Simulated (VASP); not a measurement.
A convergence study with VASP on Hf (hcp): one setting is varied, all else stays as given below, so the limit is that of these other settings. The cell's lengths are 1 % over those of the tabulated start and one atom is moved, so it is off equilibrium.

```xyz
2
Lattice="1.6110 -2.7902 0.0000 1.6110 2.7902 0.0000 0.0000 0.0000 5.1005" Properties=species:S:1:pos:R:3 pbc="T T T"
Hf     1.6110     0.9301     1.2751
Hf     1.6716    -0.9301     3.8254
```

Method: PBE GGA, VASP's PBE PAW potentials (set 64) (plane waves; VASP 6.6.1). The tightest run used: 1000 eV cut-off, 15×15×8 Γ-centred mesh, first-order Methfessel-Paxton smearing of 0.10 eV, potentials Hf_pv.

**Question.** The settings run are ENCUT = 150; ENCUT = 200; ENCUT = 250; ENCUT = 300; ENCUT = 350; ENCUT = 400; ENCUT = 450; ENCUT = 500; ENCUT = 550; ENCUT = 600; ENCUT = 650; ENCUT = 700; ENCUT = 750; ENCUT = 800; ENCUT = 850; ENCUT = 1000. From which on does the stress (every component) stay within 0.5 GPa of the tightest run?

**Answer.** From ENCUT = 300 on: it is off by 0.37 there and by no more than 0.5 in any finer run, while ENCUT = 250 is off by 0.62.
```json
[
 {"setting": "ENCUT = 150", "E (eV/atom)": "-9.6895", "pressure (GPa)": "-35.92", "largest force (eV/Å)": "0.137", "plane waves": "214", "difference judged (GPa)": "34.07"},
 {"setting": "ENCUT = 200", "E (eV/atom)": "-9.8902", "pressure (GPa)": "-4.76", "largest force (eV/Å)": "0.124", "plane waves": "308", "difference judged (GPa)": "2.57"},
 {"setting": "ENCUT = 250", "E (eV/atom)": "-9.9128", "pressure (GPa)": "-2.83", "largest force (eV/Å)": "0.130", "plane waves": "426", "difference judged (GPa)": "0.62"},
 {"setting": "ENCUT = 300", "E (eV/atom)": "-9.9167", "pressure (GPa)": "-2.57", "largest force (eV/Å)": "0.130", "plane waves": "559", "difference judged (GPa)": "0.37"},
 {"setting": "ENCUT = 350", "E (eV/atom)": "-9.9183", "pressure (GPa)": "-2.35", "largest force (eV/Å)": "0.130", "plane waves": "699", "difference judged (GPa)": "0.14"},
 {"setting": "ENCUT = 400", "E (eV/atom)": "-9.9192", "pressure (GPa)": "-2.30", "largest force (eV/Å)": "0.129", "plane waves": "847", "difference judged (GPa)": "0.09"},
 {"setting": "ENCUT = 450", "E (eV/atom)": "-9.9198", "pressure (GPa)": "-2.27", "largest force (eV/Å)": "0.129", "plane waves": "1026", "difference judged (GPa)": "0.06"},
 {"setting": "ENCUT = 500", "E (eV/atom)": "-9.9199", "pressure (GPa)": "-2.24", "largest force (eV/Å)": "0.129", "plane waves": "1194", "difference judged (GPa)": "0.03"},
 {"setting": "ENCUT = 550", "E (eV/atom)": "-9.9201", "pressure (GPa)": "-2.23", "largest force (eV/Å)": "0.129", "plane waves": "1363", "difference judged (GPa)": "0.01"},
 {"setting": "ENCUT = 600", "E (eV/atom)": "-9.9202", "pressure (GPa)": "-2.23", "largest force (eV/Å)": "0.129", "plane waves": "1554", "difference judged (GPa)": "0.01"},
 {"setting": "ENCUT = 650", "E (eV/atom)": "-9.9203", "pressure (GPa)": "-2.23", "largest force (eV/Å)": "0.129", "plane waves": "1750", "difference judged (GPa)": "0.01"},
 {"setting": "ENCUT = 700", "E (eV/atom)": "-9.9204", "pressure (GPa)": "-2.22", "largest force (eV/Å)": "0.129", "plane waves": "1944", "difference judged (GPa)": "0.01"},
 {"setting": "ENCUT = 750", "E (eV/atom)": "-9.9204", "pressure (GPa)": "-2.22", "largest force (eV/Å)": "0.130", "plane waves": "2163", "difference judged (GPa)": "0.00"},
 {"setting": "ENCUT = 800", "E (eV/atom)": "-9.9204", "pressure (GPa)": "-2.22", "largest force (eV/Å)": "0.130", "plane waves": "2394", "difference judged (GPa)": "0.00"},
 {"setting": "ENCUT = 850", "E (eV/atom)": "-9.9203", "pressure (GPa)": "-2.22", "largest force (eV/Å)": "0.130", "plane waves": "2616", "difference judged (GPa)": "0.00"},
 {"setting": "ENCUT = 1000", "E (eV/atom)": "-9.9202", "pressure (GPa)": "-2.22", "largest force (eV/Å)": "0.130", "plane waves": "3333", "difference judged (GPa)": "0.00"}
]
```

Left out are rungs that failed or repeat a setting and relaxations that didn't move; long series are thinned to 24 rows.

The compound is Hf in the hcp structure. The cell was not relaxed at this level, it is distorted from the ideal structure.
